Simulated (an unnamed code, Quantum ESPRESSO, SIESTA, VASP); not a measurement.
# AuAl2 (P1, 3 atoms in the cell) computed with different codes at matched settings

Self-consistent single point, at a second geometry (atoms moved at random). First geometry:

```
AuAl2
1.0
    0.00000     2.93400     2.93400
    2.93400     0.00000     2.93400
    2.93400     2.93400     0.00000
Al Au
2 1
Cartesian
  1.46700   1.46700   1.46700
  4.40100   4.40100   4.40100
  0.00000   0.00000   0.00000
```

Second geometry:
```xyz
3
Lattice="0.0000 2.9340 2.9340 2.9340 0.0000 2.9340 2.9340 2.9340 0.0000" Properties=species:S:1:pos:R:3 pbc="T T T"
Al     1.4118     1.4698     1.4713
Al     4.4013     4.4196     4.3962
Au     0.0549    -0.0214     0.0005
```

Shared settings, as the unnamed code writes them: kpoints.mp_grid.grid = 13 13 13; scf.occupations.method = gaussian; scf.occupations.width = 0.0037 Ry. Potentials and cutoffs stand in the table.

```json
[
 {"code": "VASP", "model": "PBE, VASP's PBE PAW potentials (set 64)", "ΔF from the first geometry (meV/atom)": "16.9", "pressure (GPa)": "12.78", "largest force (eV/Å)": "0.979", "cutoff": "300 eV"},
 {"code": "SIESTA", "model": "GGA PBE, numerical atomic orbitals DZP, PseudoDojo PBE standard norm-conserving potentials (rewritten from UPF to PSML)", "ΔF from the first geometry (meV/atom)": "18.5", "pressure (GPa)": "13.62", "largest force (eV/Å)": "1.066", "cutoff": "grid 300 Ry"},
 {"code": "Quantum ESPRESSO", "model": "PBE, GBRV 1.5 ultrasoft (PBE) pseudopotentials", "ΔF from the first geometry (meV/atom)": "17.0", "pressure (GPa)": "13.12", "largest force (eV/Å)": "0.982", "cutoff": "40 Ry"},
 {"code": "unnamed code", "model": "PBE, default PAW files", "ΔF from the first geometry (meV/atom)": "16.9", "pressure (GPa)": "13.24", "largest force (eV/Å)": "0.981", "cutoff": "30.9 Ry"}
]
```

Size of the force on each atom (eV/Å): Sizes of forces hide their directions.

```
code                Al1    Al2    Au3
----------------  -----  -----  -----
VASP              0.717  0.335  0.979
SIESTA            0.782  0.359  1.066
Quantum ESPRESSO  0.718  0.337  0.982
unnamed           0.717  0.336  0.981
```

On the unnamed code's run: spin-orbit coupling is off.

The spread over the programs that give each value: ΔF from the first geometry within 1.6 meV/atom; pressure within 0.84 GPa; largest force within 0.087 eV/Å.

SIESTA uses small atom-centred bases, whose incompleteness enters pressures, forces and empty levels differently from a plane-wave cutoff. The unnamed code's pressure is given at a fixed set of plane waves, as the other plane-wave codes print theirs; with its correction for the finite basis it is 13.31 GPa. In the force vectors, SIESTA (by 0.085) lies more than 0.08 eV/Å from the median of the plane-wave programs.

VASP's run is marked for a possible Pulay error in its stress at this cutoff; no cutoff test was made.

The starting cell has typed, rounded lattice constants, without a prior relaxation at this level. Its lattice was rescaled by a random factor within 2.5 % of one. For this run, on top of that: atoms moved at random.

Keys are those of the unnamed code.
